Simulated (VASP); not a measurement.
These are PBEsol GGA, VASP's PBE PAW potentials (set 64) (plane waves; VASP) values and carry that method's errors. For the first row: Numerical set-up: 400 eV cut-off, 10×10×10 Γ-centred mesh, tetrahedra with Blöchl corrections, potentials Al Ni.

| system | energy (eV/atom) |
|---|---|
| Ni3Al (L1_2) | -6.0715 |
| Al (fcc) | -4.0930 |
| Ni (fcc) | -6.1369 |

The references are the elements' solids at the same level; no temperature or zero-point terms are added. Ni is ferromagnetic (0.60 μB per atom). The Ni3Al run ended without a moment, though with spin–orbit coupling the same cell holds 0.67 μB, so its energy may lie slightly above that of the ferromagnetic state.

Problem. What is the formation energy per atom of Ni3Al?

Solution. The references average (1×(-4.0930) + 3×(-6.1369))/4 = -5.6259 eV, so the formation energy is -6.0715 − (-5.6259) = -0.446 eV/atom.
